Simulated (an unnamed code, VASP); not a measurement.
# Cross-check of GeF2 between VASP and the unnamed code, part 2 of 3

Aim: how closely do two programs agree when they are given the same cell, functional and k mesh? The cell is taken from a series of runs on this material, whose earlier steps may have relaxed, scaled, displaced or heated it; both programs get it as it stands.

VASP 6.6.1 and the unnamed code.

So far: The starting structure; the unnamed code: zone-centre phonons, PBE, pair 1; VASP: zone-centre phonons, PBE, pair 1.

### 3. VASP: zone-centre phonons, PBE, pair 1 (continued)

Level of this step: PBE; plane waves and PAW (Ge_d, F) (VASP).

Numbers of over 12 decimals in the logs are rounded to 6 here.

Parts of OUTCAR (step 3):

```text
ion  position               nearest neighbor table
   1  0.000  0.000  0.362-   3 2.29   3 2.29   2 2.29   2 2.29   3 2.33   2 2.33
   2  0.333  0.667  0.396-   1 2.29   1 2.29   1 2.33
   3  0.667  0.333  0.328-   1 2.29   1 2.29   1 2.33

  LATTYP: Found a base centered orthorhombic cell.
 ALAT       =     3.5931813012
 B/A-ratio  =     1.7840123318
 C/A-ratio  =     7.6812155264

 Subroutine GETGRP returns: Found  4 space group operations
 (whereof  2 operations were pure point group operations)

The static configuration has the point symmetry C_1h.
 The point group associated with its full space group is C_2h.

 Found     25 irreducible k-points:

   k-points           NKPTS =     25   k-points in BZ     NKDIM =     25   number of bands    NBANDS=     20

   dimension x,y,z NGX =    30 NGY =   30 NGZ =  224
   dimension x,y,z NGXF=    60 NGYF=   60 NGZF=  448

   ENCUT  =  600.0 eV  44.10 Ry    6.64 a.u.   7.18  7.34 55.12*2*pi/ulx,y,z

   NELECT =      28.0000    total number of electrons

 k-points in reciprocal lattice and weights: Automatic mesh
   0.00000000  0.00000000  0.00000000       0.012
   0.11111111 -0.00000000  0.00000000       0.049
   0.22222222 -0.00000000  0.00000000       0.049
   0.33333333  0.00000000  0.00000000       0.049
   0.44444444 -0.00000000  0.00000000       0.049
   0.00000000  0.11111111  0.00000000       0.025
   0.11111111  0.11111111  0.00000000       0.049
   0.22222222  0.11111111  0.00000000       0.049
   0.33333333  0.11111111  0.00000000       0.049
[...]
0.00000000  0.44444444  0.00000000       0.025
   0.11111111  0.44444444  0.00000000       0.025

 average (electrostatic) potential at core
       1 -84.2296       2 -83.8600       3 -83.8600

  Total       -0.3453203     -0.7969618     -0.0914832      0.0000000     -0.0049943      0.0000000
  in kB       -1.7405939     -4.0171023     -0.4611227      0.0000000     -0.0251738      0.0000000
  external PRESSURE =      -2.0729396 kB  Pullay stress =       0.0000000 kB

  energy-cutoff  :      600.00
  volume of cell :      317.86
      direct lattice vectors                 reciprocal lattice vectors
     3.593181301  0.000000000  0.000000000     0.278304910  0.155999432  0.000000000
    -1.796590651  3.205139876  0.000000000     0.000000000  0.311998864  0.000000000
     0.000000000  0.000000000 27.600000000     0.000000000  0.000000000  0.036231884

 POSITION                                       TOTAL-FORCE (eV/Angst)
 -----------------------------------------------------------------------------------
      0.00000      0.00000     10.00000         0.000000      0.000000      0.000000
      0.00000      2.13668     10.93936        -0.000000     -0.002751      0.006146
      1.79659      1.06846      9.06064        -0.000000      0.002751     -0.006146
 -----------------------------------------------------------------------------------
    total drift:                                0.000000      0.000004      0.000317

 Eigenvectors and eigenvalues of the dynamical matrix
 ----------------------------------------------------

   1 f  =    7.990618 THz    50.206533 2PiTHz  266.538323 cm-1    33.046525 meV
             X         Y         Z           dx          dy          dz
      0.000000  0.000000 10.000000     0.000000    0.021157   -0.583304
      0.000000  2.136679 10.939358    -0.000000   -0.020251    0.573798
      1.796591  1.068461  9.060642     0.000000   -0.020251    0.573798

   2 f  =    7.508041 THz    47.174415 2PiTHz  250.441300 cm-1    31.050750 meV
             X         Y         Z           dx          dy          dz
      0.000000  0.000000 10.000000     0.000000    0.000000   -0.000000
      0.000000  2.136679 10.939358    -0.000000   -0.076826    0.702921
      1.796591  1.068461  9.060642     0.000000    0.076826   -0.702921

   3 f  =    6.578160 THz    41.331799 2PiTHz  219.423802 cm-1    27.205072 meV
             X         Y         Z           dx          dy          dz
      0.000000  0.000000 10.000000    -0.000000    0.000000    0.000000
      0.000000  2.136679 10.939358    -0.707107    0.000000   -0.000000
      1.796591  1.068461  9.060642     0.707107    0.000000    0.000000

   4 f  =    6.319091 THz    39.704020 2PiTHz  210.782190 cm-1    26.133649 meV
             X         Y         Z           dx          dy          dz
      0.000000  0.000000 10.000000    -0.000000   -0.000000   -0.000000
      0.000000  2.136679 10.939358     0.000000   -0.702921   -0.076826
      1.796591  1.068461  9.060642    -0.000000    0.702921    0.076826

   5 f  =    0.018089 THz     0.113658 2PiTHz    0.603390 cm-1     0.074811 meV
             X         Y         Z           dx          dy          dz
      0.000000  0.000000 10.000000     0.000000    0.806270   -0.055193
      0.000000  2.136679 10.939358     0.000000    0.415504   -0.028254
      1.796591  1.068461  9.060642     0.000000    0.415504   -0.028254

   6 f  =    0.003442 THz     0.021630 2PiTHz    0.114828 cm-1     0.014237 meV
             X         Y         Z           dx          dy          dz
      0.000000  0.000000 10.000000     0.810626   -0.000000    0.000000
      0.000000  2.136679 10.939358     0.414056   -0.000000    0.000000
      1.796591  1.068461  9.060642     0.414056   -0.000000    0.000000

   7 f/i=    0.024068 THz     0.151225 2PiTHz    0.802831 cm-1     0.099538 meV
             X         Y         Z           dx          dy          dz
      0.000000  0.000000 10.000000    -0.000000    0.054960    0.810106
      0.000000  2.136679 10.939358    -0.000000    0.028480    0.411756
      1.796591  1.068461  9.060642    -0.000000    0.028480    0.411756

   8 f/i=    5.101520 THz    32.053793 2PiTHz  170.168377 cm-1    21.098180 meV
             X         Y         Z           dx          dy          dz
      0.000000  0.000000 10.000000    -0.585564   -0.000000   -0.000000
      0.000000  2.136679 10.939358     0.573199    0.000000    0.000000
      1.796591  1.068461  9.060642     0.573199    0.000000    0.000000

   9 f/i=    5.129605 THz    32.230259 2PiTHz  171.105204 cm-1    21.214332 meV
             X         Y         Z           dx          dy          dz
      0.000000  0.000000 10.000000    -0.000000    0.588610    0.020928
      0.000000  2.136679 10.939358     0.000000   -0.571083   -0.020369
      1.796591  1.068461  9.060642     0.000000   -0.571083   -0.020369

 ELASTIC MODULI CONTR FROM IONIC RELAXATION (kBar)
 Direction    XX          YY          ZZ          XY          YZ          ZX
 --------------------------------------------------------------------------------
 XX         -72.3773    -68.3810    -51.4542      0.0000      5.4070     -0.0000
 YY         -68.3810    -64.6171    -48.6766      0.0000      4.6299     -0.0000
 ZZ         -51.4542    -48.6766    -36.9226      0.0000      1.2546     -0.0000
 XY           0.0000      0.0000      0.0000     -0.0327      0.0000      1.1552
 YZ           5.4070      4.6299      1.2546      0.0000    -19.9521     -0.0000
 ZX          -0.0000     -0.0000     -0.0000      1.1552     -0.0000    -40.8048
 --------------------------------------------------------------------------------
```

### 4. Differences

Known differences besides the potentials themselves: fixed occupations in the unnamed code, narrow Gaussian smearing in VASP; the unnamed code cuts the interaction across the vacuum, VASP repeats the sheet without a dipole correction; the cutoff is 420 eV in the unnamed code and 600 eV in VASP. Total energies have different zeros and are not compared.

Both answers:

```csv
quantity,unnamed code,VASP,difference
"optical mode 1 (imaginary, printed as negative) (cm⁻¹)",-176.3,-171.1,-5.2
"optical mode 2 (imaginary, printed as negative) (cm⁻¹)",-175.2,-170.2,-5.0
optical mode 3 (cm⁻¹),207.5,210.8,-1.57 %
optical mode 4 (cm⁻¹),219.1,219.4,-0.14 %
optical mode 5 (cm⁻¹),248.0,250.4,-0.96 %
optical mode 6 (cm⁻¹),270.1,266.5,+1.32 %
```

Modes are paired by rising frequency, not by their patterns, so a pair may set unlike modes beside each other; they are those without the splitting of longitudinal modes. Where the cell holds vacuum, a pressure given here is an average over it and none of the material.

### 5. The unnamed code: zone-centre phonons, PBE, pair 2

Second derivatives magnify differences that forces hide, and they need a tight electronic threshold.

The cell is taken from a series of runs on this material, whose earlier steps may have relaxed, scaled, displaced or heated it; both programs get it as it stands.

The input, input.yaml:

```yaml
crystal:
  lattice:
    - [3.7369085532, 0.0, 0.0]
    - [-1.8684542766, 3.1117862873, 0.0]
    - [0.0, 0.0, 27.6]
  atoms:
    - { symbol: Ge, position: [0.0, 0.0, 0.3623188406] }
    - { symbol: F, position: [0.333477289, 0.666954578, 0.3959281155] }
    - { symbol: F, position: [0.666522711, 0.333045422, 0.3287095657] }
  periodic: [true, true, false]
kpoints:
  mp_grid: { grid: [9, 9, 1] }
hamiltonian:
  xc: pbe
  pseudopotentials: { kind: paw, paw: { folder: soft_1 } }
scf:
  occupations: { method: fixed }
output:
  eigenvalues: true
phonons:
  method: dfpt
```

On the command line:

```
dft run input.yaml --threads 4 --pin off --max-ram 16384MiB --backend cpu --events-out ev --progress --plain --runs-dir out
```

What it wrote:

```text
[...]
Crystal: 3 atoms, lattice volume = 320.946 Å³
Basis set: ecut = 420 eV, 6221 PW (Γ), exchange–correlation on 50×50×384 points (8 copies of the dense FFT grid, shifted against one another)
Bands: 18, of which v1, the nominal top of the filled ones, is band 14 counted from 1 (13 counted from 0)
Symmetry: 4 space group operations
[...]
k-point 24: bands = [... 10 lower, -10.0856, -9.5259, -9.2317, -7.2028, -2.5641, -1.7535, -0.1680, 1.6446]
  ° read free of the cell's end (the report's vacuum.weakly_bound_levels)
[...]
ASR residual: 1.718e-4 → 0.000e0 eV/Å²; symmetrization residual: 2.767e-6 eV/Å²
[...]
ASR residual per site (eV/Å²): 3.06e-5 1.72e-4 1.71e-4
  Γ frequencies (cm⁻¹): -180.07 -177.76 0.00 0.00 0.00 204.74 221.04 246.24 265.74
[...]
[key lines of the parts left out:]
SCF converged after 10 iterations
Free energy (F): -5911.705712 eV
Fermi energy:    -6.874117 eV
```

It took 43 s on 4 threads of Arm Neoverse V1, shared host; peak memory 0.95 GiB.

### 6. VASP: zone-centre phonons, PBE, pair 2

The same cell, functional and mesh now go to VASP, with its own data sets.

The input, INCAR:

```
SYSTEM = GeF2
PREC = Accurate
ENCUT = 600
EDIFF = 1E-08
NELM = 120
ISMEAR = 0
SIGMA = 0.01
LREAL = .FALSE.
ALGO = Normal
GGA = PE
NBANDS = 20
LORBIT = 11
LWAVE = .FALSE.
LCHARG = .FALSE.
ISIF = 2
IBRION = 8
LASPH = .TRUE.
GGA_COMPAT = .FALSE.
EFERMI = MIDGAP
NELMDL = -8
KPAR = 2
```

The input, POSCAR:

```
GeF2
1.0
    3.7369085532      0.0000000000      0.0000000000
   -1.8684542766      3.1117862873      0.0000000000
    0.0000000000      0.0000000000     27.6000000000
Ge F
1 2
Direct
    0.0000000000      0.0000000000      0.3623188406
    0.3334772890      0.6669545780      0.3959281155
    0.6665227110      0.3330454220      0.3287095657
```

The input, KPOINTS:

```
Automatic mesh
0
Gamma
9 9 1
0 0 0
```

Potentials, in the order of the species: Ge_d and F (PBE family, release 64).

On the command line:

```
mpirun -np 2 vasp_std
```

What it wrote:

```text
[... set-up lines as in an earlier step ...]
 entering main loop
       N       E                     dE             d eps       ncg     rms          rms(c)
DAV:   1     0.291137962590E+03    0.29114E+03   -0.12794E+04  1024   0.141E+03
DAV:   2     0.371784214613E+02   -0.25396E+03   -0.24542E+03  1396   0.306E+02
DAV:   3    -0.139585255505E+02   -0.51137E+02   -0.50534E+02  1320   0.160E+02
DAV:   4    -0.155526264241E+02   -0.15941E+01   -0.15886E+01  1360   0.369E+01
[...]
DAV:  25    -0.137102654999E+02   -0.86205E-07   -0.74210E-10  1036   0.408E-04    0.927E-06
DAV:  26    -0.137102655113E+02   -0.11461E-07    0.90185E-11   940   0.103E-04    0.841E-06
DAV:  27    -0.137102655193E+02   -0.79576E-08    0.14740E-10   808   0.972E-05
   1 F= -.13710266E+02 E0= -.13710266E+02  d E =0.000000E+00
 Linear response reoptimize wavefunctions to high precision
DAV:   1    -0.137102655251E+02   -0.58149E-08    0.15225E-10   964   0.419E-05
DAV:   2    -0.137102655251E+02    0.54570E-11    0.16837E-10   788   0.169E-05
 Linear response DOF=           6
 Linear response progress:
[...]
RMM:  14    -0.532559855517E+00   -0.64576E-07    0.50435E-09  1943   0.623E-05    0.262E-06
RMM:  15    -0.532559829553E+00    0.25964E-07    0.32679E-09  2086   0.365E-05    0.173E-06
RMM:  16    -0.532559826235E+00    0.33180E-08   -0.27608E-09  2044   0.293E-05    0.876E-07
 first order change of Fermi-energy  -0.14319E+00
 force on displaced ion       2 direction 2 :  -0.000  -1.049  -0.201
 Linear response progress:
  Degree of freedom:   6/  6
       N       E                     dE             d eps       ncg     rms          rms(c)
RMM:   1    -0.565450644723E+00   -0.56545E+00    0.58082E-01  2100   0.427E+00
RMM:   2    -0.559340415511E+00    0.61102E-02   -0.11092E-02  1881   0.728E-01    0.788E-02
RMM:   3    -0.560322472411E+00   -0.98206E-03   -0.51463E-04  1840   0.145E-01    0.480E-02
RMM:   4    -0.561023983575E+00   -0.70151E-03   -0.17051E-04  1914   0.838E-02    0.189E-02
[...]
RMM:  18    -0.561249354202E+00    0.24040E-07    0.13284E-07  2109   0.417E-05    0.278E-06
RMM:  19    -0.561249336419E+00    0.17783E-07    0.23218E-08  2077   0.454E-05    0.197E-06
RMM:  20    -0.561249332103E+00    0.43163E-08    0.30733E-08  1954   0.203E-05    0.863E-07
 first order change of Fermi-energy  -0.19335E+01
 force on displaced ion       2 direction 3 :  -0.000  -0.193  -3.712
 Linear response finished
```

OUTCAR, selected parts (step 6):

```text
  Total       -1.0451992     -0.4467282     -0.0920048      0.0000000      0.0072866      0.0000000
  in kB       -5.2176909     -2.2300911     -0.4592929      0.0000000      0.0363753      0.0000000
  external PRESSURE =      -2.6356916 kB  Pullay stress =       0.0000000 kB

 POSITION                                       TOTAL-FORCE (eV/Angst)
 -----------------------------------------------------------------------------------
      0.00000      0.00000     10.00000         0.000000      0.000000     -0.000000
      0.00000      2.07542     10.92762        -0.000000      0.004146      0.006184
      1.86845      1.03637      9.07238         0.000000     -0.004146     -0.006184
 -----------------------------------------------------------------------------------
    total drift:                                0.000000     -0.000004      0.000016

[... 1 part as in an earlier step ...]

[... 1 further part left out ...]
```

### 7. Comparison

The two programs side by side:

```csv
quantity,unnamed code,VASP,difference
"optical mode 1 (imaginary, printed as negative) (cm⁻¹)",-180.1,-175.2,-4.9
"optical mode 2 (imaginary, printed as negative) (cm⁻¹)",-177.8,-172.5,-5.2
optical mode 3 (cm⁻¹),204.7,209.2,-2.13 %
optical mode 4 (cm⁻¹),221.0,221.4,-0.18 %
optical mode 5 (cm⁻¹),246.2,248.4,-0.87 %
optical mode 6 (cm⁻¹),265.7,262.1,+1.40 %
```

Modes are paired by rising frequency, not by their patterns, so a pair may set unlike modes beside each other; they are those without the splitting of longitudinal modes. Where the cell holds vacuum, a pressure given here is an average over it and none of the material.

[end of part 2 of 3]

[Lines on the potential files, build, host, timing and source positions are cut from VASP's logs without a mark.]

[Logs are printed without paths, hosts, clocks, repeated set-up lines and the standing remarks that a program may print on its own settings, such as how far it seeks lower states.]

[Hosts, paths, dates, database ids (printed as entryN), source tags and the programs' standing remarks are cut or masked in the printed files.]

[VASP runs that did not converge can be left out without a line of their own.]
